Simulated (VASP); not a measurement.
```xyz
63
Lattice="7.1466 0.0000 0.0000 0.0000 7.1466 0.0000 0.0000 0.0000 7.1466" Properties=species:S:1:pos:R:3 pbc="T T T"
C      3.5733     0.0000     0.0000
C      4.4173     0.8743     0.9392
C      5.3612     1.7684     0.0039
C      6.2253     2.7107     0.8775
C      5.3638    -0.0495     1.8040
C      6.2242     0.9366     2.6674
C      0.0000     0.0000     0.0000
C      0.8933     0.8933     0.8933
C      1.7866     1.7866     0.0000
C      2.6957     2.6481     0.8755
C      3.6121     3.5315     0.0247
C      4.4228     4.4898     0.9176
C      5.3599     5.3599     0.0000
C      6.2532     6.2532     0.8933
C      1.7866     0.0000     1.7866
C      2.7299     0.8721     2.6761
C      3.5968     1.8311     1.7541
C      5.3311     3.5365     1.7575
C      6.3029     4.4412     2.6409
C      3.5735    -0.0044     3.5968
C      4.4787     0.9054     4.4316
C      5.3638     1.7486     3.5385
C      6.2482     2.6729     4.4900
C      5.3599     0.0000     5.3599
C      6.2532     0.8933     6.2532
C      0.0000     3.5733     0.0000
C      0.8933     4.4666     0.8933
C      1.7866     5.3599     0.0000
C      2.6800     6.2532     0.8933
C      0.0000     1.7866     1.7866
C      0.8933     2.6800     2.6800
C      1.7720     3.5672     1.8142
C      2.6929     4.4263     2.6951
C      3.6202     5.3336     1.7759
C      4.4666     6.2532     2.6800
C      0.0000     0.0000     3.5733
C      0.8933     0.8933     4.4666
C      1.8293     1.7668     3.5707
C      2.7040     2.6951     4.4433
C      4.4241     4.4372     4.5055
C      5.3512     5.3303     3.5579
C      6.2532     6.2532     4.4666
C      1.7866     0.0000     5.3599
C      2.6800     0.8933     6.2532
C      3.5707     1.7518     5.3651
C      4.4666     2.6800     6.2532
C      5.4058     3.5428     5.3616
C      6.2532     4.4666     6.2532
C      0.0000     5.3599     1.7866
C      0.8933     6.2532     2.6800
C      0.0000     3.5733     3.5733
C      0.8933     4.4666     4.4666
C      1.7866     5.3599     3.5733
C      2.6800     6.2532     4.4666
C      0.0000     1.7866     5.3599
C      0.8933     2.6800     6.2532
C      1.7866     3.5733     5.3599
C      2.6800     4.4666     6.2532
C      3.5733     5.3599     5.3599
C      4.4666     6.2532     6.2532
C      0.0000     5.3599     5.3599
C      0.8933     6.2532     6.2532
Si     3.5622     3.6139     3.5964
```
Cell charge +1.

Calculation: PBE GGA, VASP's PBE PAW potentials (set 64) (plane waves; VASP). Settings: PREC = Normal, LREAL = Auto, ISYM = 0, NELECT = 251.0, EDIFF = 1E-5, 400 eV cut-off, 1×1×1 Γ-centred mesh, Gaussian smearing of 0.050 eV, potentials C Si. Starting moments (MAGMOM): 63*0.0476. The cell's moment is fixed (NUPDOWN = 3), which holds the defect in a high-spin state. This is probably not its ground state: in the relaxed cell, the highest filled spin-up level (10.54 eV) lies above the lowest empty spin-down level (9.65 eV).

At this cut-off the stress carries a Pulay error, which pulls relaxed volumes low. The cell is charged, with a uniform compensating background. The supercell is sampled at Γ alone, which is coarse: total energies, pressure and levels can be off, energies of defects by several tenths of an eV.

The ions are relaxed. Give the cell that the relaxation ends in.

```xyz
63
Lattice="7.1466 0.0000 0.0000 0.0000 7.1466 0.0000 0.0000 0.0000 7.1466" Properties=species:S:1:pos:R:3 pbc="T T T"
C      3.5605     0.0041     0.0091
C      4.4394     0.9231     0.9282
C      5.3349     1.8084     0.0335
C      6.2202     2.7042     0.9280
C      5.3349     0.0284     1.8133
C      6.2201     0.9234     2.7087
C      7.1322     0.0112     0.0162
C      0.8726     0.8979     0.9028
C      1.7586     1.7846     7.1463
C      2.6450     2.6723     0.8744
C      3.5633     3.5802     0.0043
C      4.4711     4.4987     0.8744
C      5.3588     5.3849     7.1463
C      6.2456     6.2709     0.9028
C      1.7586     7.1416     1.7897
C      2.6451     0.8699     2.6771
C      3.4610     1.7756     1.7802
C      5.3680     3.6826     1.7801
C      6.2738     4.4986     2.6771
C      3.5633     7.1460     3.5851
C      4.4713     0.8698     4.5033
C      5.3681     1.7755     3.6874
C      6.2737     2.6723     4.5034
C      5.3588     7.1414     5.3898
C      6.2455     0.8978     6.2758
C      7.1393     3.5829     0.0090
C      0.8805     4.4731     0.8778
C      1.7832     5.3603     7.1383
C      2.6704     6.2631     0.8779
C      7.1150     1.8086     1.8133
C      0.8855     2.6775     2.6823
C      1.7552     3.5856     1.7639
C      2.6610     4.4822     2.5794
C      3.5578     5.3882     1.7639
C      4.4660     6.2579     2.6823
C      7.1393     0.0043     3.5876
C      0.8803     0.8730     4.4778
C      1.7552     1.7592     3.5904
C      2.6611     2.5745     4.4874
C      4.5690     4.4824     4.4876
C      5.3844     5.3882     3.5904
C      6.2704     6.2632     4.4779
C      1.7833     7.1335     5.3649
C      2.6703     0.8730     6.2679
C      3.5579     1.7589     5.3932
C      4.4660     2.6774     6.2626
C      5.3845     3.5856     5.3932
C      6.2704     4.4732     6.2679
C      0.0021     5.3849     1.7896
C      0.8902     6.2535     2.6798
C      7.1440     3.5802     3.5851
C      0.9143     4.4493     4.4540
C      1.8091     5.3344     3.5586
C      2.6943     6.2293     4.4541
C      0.0020     1.7846     5.3898
C      0.8900     2.6750     6.2580
C      1.8091     3.5537     5.3393
C      2.6941     4.4494     6.2340
C      3.5898     5.3345     5.3393
C      4.4685     6.2535     6.2580
C      0.0101     5.3602     5.3650
C      0.8962     6.2474     6.2519
Si     4.0140     3.1297     3.1344
```
Cell charge +1. The cell ends with 3.00 μB, on the first 30 sites 0.03 0.01 0.02 0.01 0.02 0.01 0.02 0.02 0.03 0.03 0.02 0.03 0.03 0.02 0.03 0.03 0.14 0.14 0.03 0.02 0.03 0.14 0.03 0.03 0.02 0.03 0.03 0.02 0.03 0.02 μB.

How much energy does the relaxation gain?

The energy (σ→0) changes by -154.0 meV/atom, in 22 ionic steps.

```
step  E(σ→0) (eV)  max force (eV/Å)  pressure (GPa)  volume (Å³)
----  -----------  ----------------  --------------  -----------
1       -559.0136            17.126            3.72       365.00
2       -549.4811            11.825            7.13       365.00
3       -565.7430             4.521           -2.16       365.00
4       -565.8643             3.731           -2.09       365.00
5       -565.8866             4.141           -2.01       365.00
6       -566.8986             2.776           -2.32       365.00
7       -567.1729             3.047           -2.51       365.00
8       -567.9682             1.637           -3.33       365.00
9       -567.9992             1.891           -3.31       365.00
10      -568.4788             1.092           -4.32       365.00
11      -568.4971             1.079           -4.25       365.00
12      -568.6474             0.641           -4.60       365.00
13      -568.6817             0.407           -4.57       365.00
14      -568.6971             0.353           -4.55       365.00
15      -568.7089             0.187           -4.57       365.00
16      -568.7154             0.086           -4.59       365.00
17      -568.7155             0.080           -4.58       365.00
18      -568.7171             0.052           -4.57       365.00
19      -568.7171             0.052           -4.57       365.00
20      -568.7178             0.036           -4.58       365.00
21      -568.7178             0.036           -4.58       365.00
22      -568.7179             0.014           -4.58       365.00
```

The cell is a supercell with a defect, built from C (diamond): Si_C-vac_C, charge +1.
